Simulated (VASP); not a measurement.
A 71-atom supercell of ZnO (wurtzite) holds N on the O site with a neighbouring Zn vacancy in charge state +1. It is relaxed twice, once without spin polarisation (0 μB, all levels filled equally in both spins) and once with spin polarisation and the total moment held at 2 μB. Open-shell states without a net moment and states of higher moment were not tried. Level of theory: PBE GGA, VASP's PBE PAW potentials (set 64) (plane waves; VASP). Numerical set-up: PREC = Normal, LREAL = Auto, ISYM = 0, NELECT = 634.0, EDIFF = 1E-5, 400 eV cut-off, 1×1×1 Γ-centred mesh, Gaussian smearing of 0.050 eV, potentials Zn O N.

The cell is charged, with a uniform compensating background. The supercell is sampled at Γ alone, which is coarse: total energies, pressure and levels can be off, energies of defects by several tenths of an eV.

Question: Which of these two states lies lower, and by how much?

Answer: The state with 2 μB lies lower, by 0.24 eV.

The cell is a supercell with a defect, built from ZnO (wurtzite).
